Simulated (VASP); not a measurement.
# Interstitial C in a supercell of W

Wanted: what interstitial C costs in W and how the lattice relaxes round it.

Program: VASP 6.6.1. Level of theory: PBEsol; plane waves and PAW (W), in the first sound run; inputs show where later runs differ. Results are calculated unless marked as measured.

Most raw output is cut from this account.

## 1. The host crystal

The structure is cubic, space group Im-3m (No. 229). Conventional cell: a = 3.160 Å, b = 3.160 Å, c = 3.160 Å, α = 90.00°, β = 90.00°, γ = 90.00°. Nearest to W lie 8 W at 2.74 Å.

## 2. Relaxing the host crystal

Cell and atoms are relaxed first, so that later runs start from this functional's own cell.

File INCAR:

```
SYSTEM = W
PREC = Accurate
ENCUT = 400
EDIFF = 1E-06
NELM = 120
ISMEAR = 1
SIGMA = 0.15
LREAL = .FALSE.
ALGO = Normal
GGA = PS
NBANDS = 9
LASPH = .TRUE.
LORBIT = 11
LWAVE = .FALSE.
LCHARG = .FALSE.
KPAR = 8
IBRION = 2
NSW = 40
ISIF = 3
EDIFFG = -0.02
POTIM = 0.4
```

File POSCAR:

```
W
1.0
   -1.5800000000      1.5800000000      1.5800000000
    1.5800000000     -1.5800000000      1.5800000000
    1.5800000000      1.5800000000     -1.5800000000
W
1
Direct
    0.0000000000      0.0000000000      0.0000000000
```

File KPOINTS:

```
Automatic mesh
0
Gamma
15 15 15
0 0 0
```

The projector-augmented-wave data sets are W (PBE family, release 64).

Command:

```
> mpirun -np 8 vasp_std
```

Run time: 3.2 s. Hardware: 8 MPI ranks of Intel Xeon 6975P-C (Granite Rapids), shared host; peak memory 0.99 GiB; 21 s of CPU time.

The PAW data sets were made with PBE, which is usual practice but a small mismatch for other functionals. The data set W keeps the semicore shell frozen, which is cheaper and a little less accurate. The run keeps the 48 symmetry operations of its start, so it cannot find a distortion of lower symmetry.

Step by step:

```tsv
step	energy less that of the first step (eV)	largest force (eV/Å)	pressure (GPa)	volume (Å³)
1	0.0000	0.0000	-4.79	15.78
2	0.0241	0.0000	14.80	14.93
3	-0.0035	0.0000	-0.07	15.55
```

```tsv
conventional cell, symmetrised	before	after	change
a (Å)	3.160	3.145	-0.5 %
b (Å)	3.160	3.145	-0.5 %
c (Å)	3.160	3.145	-0.5 %
volume (Å³/atom)	15.78	15.55	-1.4 %
```

Final coordinates:

```xyz
1
Lattice="-1.5724 1.5724 1.5724 1.5724 -1.5724 1.5724 1.5724 1.5724 -1.5724" Properties=species:S:1:pos:R:3 pbc="T T T"
W     0.0000    0.0000    0.0000
```

This step gave:

- electronic cycles: 22
- electrons: 6
- free energy (TOTEN): -13.88 eV
- energy at zero smearing: -13.88 eV
- Fermi energy: 7.844 eV
- metallic: yes

The run ended after 3 ionic steps, 0.003 eV below its first step, once forces and stress met EDIFFG = -0.02.

## 3. The supercell without the defect

System of this step: W. The cell holds 54 atoms: 54 W. Its edges and angles: a = 9.435 Å, b = 9.435 Å, c = 9.435 Å, α = 90.0°, β = 90.0°, γ = 90.0°. It derives from W.

The same cell, mesh and cutoff without the defect give the energy to subtract and, in a gapped host, the band edges to count from, so that most errors cancel.

File INCAR:

```
SYSTEM = W
PREC = Normal
ENCUT = 400
EDIFF = 1E-05
NELM = 120
ISMEAR = 1
SIGMA = 0.2
LREAL = Auto
ALGO = Fast
GGA = PS
NBANDS = 200
LASPH = .TRUE.
LORBIT = 11
LWAVE = .FALSE.
LCHARG = .FALSE.
KPAR = 4
NCORE = 2
```

File POSCAR:

```
W
1.0
    9.4346449506      0.0000000000      0.0000000000
    0.0000000000      9.4346449506      0.0000000000
    0.0000000000      0.0000000000      9.4346449506
W
54
Direct
    0.0000000000      0.0000000000      0.0000000000
    0.3333333333      0.0000000000      0.0000000000
    0.6666666667      0.0000000000      0.0000000000
    0.0000000000      0.3333333333      0.0000000000
    0.0000000000      0.0000000000      0.3333333333
    0.1666666667      0.1666666667      0.1666666667
    0.3333333333      0.3333333333      0.0000000000
    0.3333333333      0.0000000000      0.3333333333
    0.5000000000      0.1666666667      0.1666666667
    0.6666666667      0.3333333333      0.0000000000
    0.6666666667      0.0000000000      0.3333333333
    0.8333333333      0.1666666667      0.1666666667
    0.0000000000      0.6666666667      0.0000000000
    0.0000000000      0.3333333333      0.3333333333
    0.1666666667      0.5000000000      0.1666666667
    0.3333333333      0.6666666667      0.0000000000
    0.0000000000      0.0000000000      0.6666666667
    0.1666666667      0.1666666667      0.5000000000
    0.3333333333      0.3333333333      0.3333333333
    0.5000000000      0.5000000000      0.1666666667
    0.6666666667      0.6666666667      0.0000000000
    0.3333333333      0.0000000000      0.6666666667
    0.5000000000      0.1666666667      0.5000000000
    0.6666666667      0.3333333333      0.3333333333
    0.8333333333      0.5000000000      0.1666666667
    0.6666666667      0.0000000000      0.6666666667
    0.8333333333      0.1666666667      0.5000000000
    0.0000000000      0.6666666667      0.3333333333
    0.1666666667      0.8333333333      0.1666666667
    0.0000000000      0.3333333333      0.6666666667
    0.1666666667      0.5000000000      0.5000000000
    0.3333333333      0.6666666667      0.3333333333
    0.5000000000      0.8333333333      0.1666666667
    0.1666666667      0.1666666667      0.8333333333
    0.3333333333      0.3333333333      0.6666666667
    0.5000000000      0.5000000000      0.5000000000
    0.6666666667      0.6666666667      0.3333333333
    0.8333333333      0.8333333333      0.1666666667
    0.5000000000      0.1666666667      0.8333333333
    0.6666666667      0.3333333333      0.6666666667
    0.8333333333      0.5000000000      0.5000000000
    0.8333333333      0.1666666667      0.8333333333
    0.0000000000      0.6666666667      0.6666666667
    0.1666666667      0.8333333333      0.5000000000
    0.1666666667      0.5000000000      0.8333333333
    0.3333333333      0.6666666667      0.6666666667
    0.5000000000      0.8333333333      0.5000000000
    0.5000000000      0.5000000000      0.8333333333
    0.6666666667      0.6666666667      0.6666666667
    0.8333333333      0.8333333333      0.5000000000
    0.8333333333      0.5000000000      0.8333333333
    0.1666666667      0.8333333333      0.8333333333
    0.5000000000      0.8333333333      0.8333333333
    0.8333333333      0.8333333333      0.8333333333
```

File KPOINTS:

```
Automatic mesh
0
Monkhorst-Pack
4 4 4
0 0 0
```

Command:

```
> mpirun -np 8 vasp_std
```

Elapsed: 38 s, on 8 MPI ranks; peak memory 2.7 GiB; 4.9 min of CPU time.

Numbers from this step:

* electronic cycles: 18
* electrons: 324
* free energy (TOTEN): -749.7474 eV
* energy at zero smearing: -749.7096 eV
* Fermi energy: 7.887 eV

The host is treated as a metal, as its relaxation found a gap under 0.3 eV or none, and only the neutral defect is run.

## 4. Reference C

This step: PBEsol; plane waves and PAW (C) (VASP 6.6.1).

System of this step: C. Symmetry: Fd-3m, No. 227, cubic system. The conventional cell has a = 3.570 Å, b = 3.570 Å, c = 3.570 Å, α = 90.00°, β = 90.00°, γ = 90.00°. C has 4 C at 1.55 Å nearest.

The reference for C is its crystal, relaxed at the cutoff of the large cell.

File INCAR:

```
SYSTEM = C
PREC = Normal
ENCUT = 400
EDIFF = 1E-05
NELM = 120
ISMEAR = 0
SIGMA = 0.1
LREAL = Auto
ALGO = Fast
GGA = PS
NBANDS = 10
LORBIT = 11
LWAVE = .FALSE.
LCHARG = .FALSE.
KPAR = 8
IBRION = 2
NSW = 25
ISIF = 3
EDIFFG = -0.02
POTIM = 0.4
```

File POSCAR:

```
C
1.0
    0.0000000000      1.7850000000      1.7850000000
    1.7850000000      0.0000000000      1.7850000000
    1.7850000000      1.7850000000      0.0000000000
C
2
Direct
    0.0000000000      0.0000000000      0.0000000000
    0.2500000000      0.2500000000      0.2500000000
```

File KPOINTS:

```
Automatic mesh
0
Gamma
13 13 13
0 0 0
```

The projector-augmented-wave data sets are C (PBE family, release 64).

Command:

```
> mpirun -np 8 vasp_std
```

Elapsed: 1.2 s, on 8 MPI ranks; peak memory 0.74 GiB; 4.7 s of CPU time.

The gap is read on the k-mesh alone, so it is an upper bound where the band edges lie off the mesh.

Relaxation path:

```tsv
step	energy less that of the first step (eV)	largest force (eV/Å)	pressure (GPa)	volume (Å³)
1	0.0000	0.0000	-9.41	11.37
2	-0.0007	0.0000	9.66	10.94
3	-0.0068	0.0000	-0.03	11.15
```

```tsv
conventional cell, symmetrised	before	after	change
a (Å)	3.570	3.546	-0.7 %
b (Å)	3.570	3.546	-0.7 %
c (Å)	3.570	3.546	-0.7 %
volume (Å³/atom)	5.69	5.57	-2.0 %
```

The relaxed structure:

```cif
data_structure
_symmetry_space_group_name_H-M 'P 1'
_symmetry_Int_Tables_number 1
_cell_length_a 2.5075
_cell_length_b 2.5075
_cell_length_c 2.5075
_cell_angle_alpha 60.000
_cell_angle_beta 60.000
_cell_angle_gamma 60.000
_cell_volume 11.15
loop_
_atom_site_label
_atom_site_type_symbol
_atom_site_fract_x
_atom_site_fract_y
_atom_site_fract_z
_atom_site_occupancy
C1 C 0.00000 0.00000 0.00000 1
C2 C 0.25000 0.25000 0.25000 1
```

Numbers from this step:

- electrons: 8
- free energy (TOTEN): -19.26 eV
- Fermi energy: 10.47 eV
- metallic: no
- gap on the k-mesh: 4.030 eV
- least direct gap on the k-mesh: 5.583 eV

The run ended after 3 ionic steps, 0.007 eV below its first step, once forces and stress met EDIFFG = -0.02.

Energy at zero smearing: -19.26447 eV.

## 5. The defect cell

This step: PBEsol; plane waves and PAW (W, C) (VASP 6.6.1).

System of this step: W54C. The cell holds 55 atoms: 54 W and 1 C. Cell: a = 9.435 Å, b = 9.435 Å, c = 9.435 Å, α = 90.0°, β = 90.0°, γ = 90.0°. It derives from W. Nearest the centre at fractional (0.167, 0.083, 0.000): C55 at 0.00 Å, W2 at 1.76 Å, W1 at 1.76 Å, W6 at 1.76 Å, W34 at 1.76 Å, W29 at 2.83 Å, W52 at 2.83 Å, W7 at 2.83 Å.

The host is treated as a metal, since its gap is under 0.3 eV or closed. The run keeps 8 symmetry operations, which cuts the number of k-points but bars distortions that break them. The atoms relax at the host's fixed cell.

File INCAR:

```
SYSTEM = W54C
PREC = Normal
ENCUT = 400
EDIFF = 1E-05
NELM = 120
ISMEAR = 1
SIGMA = 0.2
LREAL = Auto
ALGO = Fast
GGA = PS
NBANDS = 208
LASPH = .TRUE.
LORBIT = 11
LWAVE = .FALSE.
LCHARG = .TRUE.
KPAR = 4
NCORE = 2
IBRION = 2
NSW = 50
ISIF = 2
EDIFFG = -0.03
POTIM = 0.4
MAXMIX = 40
ISYM = 2
```

File POSCAR:

```
W54C
1.0
    9.4346449506      0.0000000000      0.0000000000
    0.0000000000      9.4346449506      0.0000000000
    0.0000000000      0.0000000000      9.4346449506
W C
54 1
Direct
    0.0000000000      0.0000000000      0.0000000000
    0.3333333300      0.0000000000      0.0000000000
    0.6666666700      0.0000000000      0.0000000000
    0.0000000000      0.3333333300      0.0000000000
    0.0000000000      0.0000000000      0.3333333300
    0.1666666700      0.1666666700      0.1666666700
    0.3333333300      0.3333333300      0.0000000000
    0.3333333300      0.0000000000      0.3333333300
    0.5000000000      0.1666666700      0.1666666700
    0.6666666700      0.3333333300      0.0000000000
    0.6666666700      0.0000000000      0.3333333300
    0.8333333300      0.1666666700      0.1666666700
    0.0000000000      0.6666666700      0.0000000000
    0.0000000000      0.3333333300      0.3333333300
    0.1666666700      0.5000000000      0.1666666700
    0.3333333300      0.6666666700      0.0000000000
    0.0000000000      0.0000000000      0.6666666700
    0.1666666700      0.1666666700      0.5000000000
    0.3333333300      0.3333333300      0.3333333300
    0.5000000000      0.5000000000      0.1666666700
    0.6666666700      0.6666666700      0.0000000000
    0.3333333300      0.0000000000      0.6666666700
    0.5000000000      0.1666666700      0.5000000000
    0.6666666700      0.3333333300      0.3333333300
    0.8333333300      0.5000000000      0.1666666700
    0.6666666700      0.0000000000      0.6666666700
    0.8333333300      0.1666666700      0.5000000000
    0.0000000000      0.6666666700      0.3333333300
    0.1666666700      0.8333333300      0.1666666700
    0.0000000000      0.3333333300      0.6666666700
    0.1666666700      0.5000000000      0.5000000000
    0.3333333300      0.6666666700      0.3333333300
    0.5000000000      0.8333333300      0.1666666700
    0.1666666700      0.1666666700      0.8333333300
    0.3333333300      0.3333333300      0.6666666700
    0.5000000000      0.5000000000      0.5000000000
    0.6666666700      0.6666666700      0.3333333300
    0.8333333300      0.8333333300      0.1666666700
    0.5000000000      0.1666666700      0.8333333300
    0.6666666700      0.3333333300      0.6666666700
    0.8333333300      0.5000000000      0.5000000000
    0.8333333300      0.1666666700      0.8333333300
    0.0000000000      0.6666666700      0.6666666700
    0.1666666700      0.8333333300      0.5000000000
    0.1666666700      0.5000000000      0.8333333300
    0.3333333300      0.6666666700      0.6666666700
    0.5000000000      0.8333333300      0.5000000000
    0.5000000000      0.5000000000      0.8333333300
    0.6666666700      0.6666666700      0.6666666700
    0.8333333300      0.8333333300      0.5000000000
    0.8333333300      0.5000000000      0.8333333300
    0.1666666700      0.8333333300      0.8333333300
    0.5000000000      0.8333333300      0.8333333300
    0.8333333300      0.8333333300      0.8333333300
    0.1666666700      0.0833333300      1.0000000000
```

File KPOINTS:

```
Automatic mesh
0
Monkhorst-Pack
4 4 4
0 0 0
```

Potentials, in the order of the species: W and C (PBE family, release 64).

Command:

```
> mpirun -np 8 vasp_std
```

Elapsed: 6.3 min, on 8 MPI ranks; peak memory 3.5 GiB.

The run keeps the 8 symmetry operations of its start, so it cannot find a distortion of lower symmetry.

The steps of the relaxation:

```tsv
step	energy less that of the first step (eV)	largest force (eV/Å)
1	0.0000	9.9201
2	-1.6775	5.3533
3	-3.6916	0.9627
4	-3.6918	0.9895
5	-3.9892	0.5053
6	-4.0178	0.3570
7	-4.0753	0.1870
8	-4.0860	0.2244
9	-4.1009	0.0478
10	-4.1021	0.0429
11	-4.1021	0.0493
12	-4.1030	0.0172
```

The atoms that moved most (Å):

```tsv
atom	dx	dy	dz	length
W2	0.236	-0.023	0.000	0.237
W6	0.000	0.023	0.236	0.237
W1	-0.236	-0.023	0.000	0.237
W34	0.000	0.023	-0.236	0.237
W19	0.025	0.037	0.031	0.054
W14	-0.025	0.037	0.031	0.054
W35	0.025	0.037	-0.031	0.054
W30	-0.025	0.037	-0.031	0.054
```

This step gave:

```yaml
electronic_cycles: 98
electrons: 328
free_energy_toten: -755.7284 eV
energy_at_zero_smearing: -755.7125 eV
fermi_energy: 7.965 eV
metallic: yes
```

Valence density in the bc plane at fractional x = 0.167, through the centre, with atoms of W and C within 0.45 Å of it. It is the smooth field of the valence electrons, not physical close to the nuclei.

Ten even steps from '_' (0.2 e/Å³) to '@' (1.7 e/Å³), each cell a mean:
```
--%%@@%%--__________________________________________
..--++++::..__________....__..__________....________
____::--::....________..::::::..______..::::::::____
____..::----..________..----::..________::----::____
____..::==--..________..----::..______..::::--::..__
____..::::::..________..........______..........____
____..........______________________________________
____________________________________________________
____________________________________________________
______........________....__..__________........____
____..::::::..________..::::::..______..::::::::..__
____..::----..________..----::..______..::----..____
____..::--::..________..::--::..______..::----::..__
____..........________..........______..........____
____________________________________________________
____________________________________________________
______......________________________________________
____..::::::..________....__..__________........____
____..::----..________..::::::..______..::::::::..__
____..::----..________..----::..________..----::____
____..::::::..________..::--::..______..::----::____
__::----::..__________..........________........____
::**%%**::__________________________________________
==%%%%%%--__________________________________________
```
Columns run along b (9.4 Å), rows up along c (9.4 Å). Atoms in or near the plane, at fractional coordinates: W at (0.17, 0.19), W at (0.50, 0.17), W at (0.17, 0.50), W at (0.84, 0.17), W at (0.50, 0.50), W at (0.17, 0.81), W at (0.83, 0.50), W at (0.50, 0.83), W at (0.84, 0.83), C at (0.08, 0.00).

The run ended after 12 ionic steps, 4.103 eV below its first step, once the forces on the free atoms met EDIFFG = -0.03.

C is held at its start by the symmetry kept, and its nearest atoms are 4 W at 1.98 Å.

## 6. Putting the energies together

This step: point defect, PBEsol; plane waves and PAW (VASP 6.6.1).

Derived from the runs above.

This step gave:

```
formation energy of the neutral defect : 3.629 eV
```

Formation energy:

```tsv
formation energy (eV)	largest move (Å)
3.629	0.2371
```

E_f is E(defect cell) less E(perfect cell), corrected for the atoms exchanged with their references.

References, in eV an atom: C -9.632 (crystal Fd-3m) and W -13.884 (the host). They were run at the supercell's cutoff and functional, without U, and count both elements from their own phases.

## 7. What came out

- formation energy at charge 0: 3.629 eV

**Reading.** Interstitial C costs 3.63 eV at the one site run, which need not be the lowest, with every exchanged atom at the energy of its element. C is held at its start by the symmetry kept, and its nearest atoms are 4 W at 1.98 Å. With metallic smearing the value can move by tenths of an eV with the k mesh. The supercell of 54 atoms is small, so interactions between images remain.

[Lines on the potential files, build, host, timing and source positions are cut from VASP's logs without a mark.]

[Logs are printed without paths, hosts, clocks, repeated set-up lines and the standing remarks that a program may print on its own settings, such as how far it seeks lower states.]

[Hosts, paths, dates, database ids (printed as entryN), source tags and the programs' standing remarks are cut or masked in the printed files.]

[Runs that stopped without an error message from VASP are left out.]

[In band tables of VASP the shares of atoms and orbitals are scaled to a sum of 1 inside the atoms' spheres.]
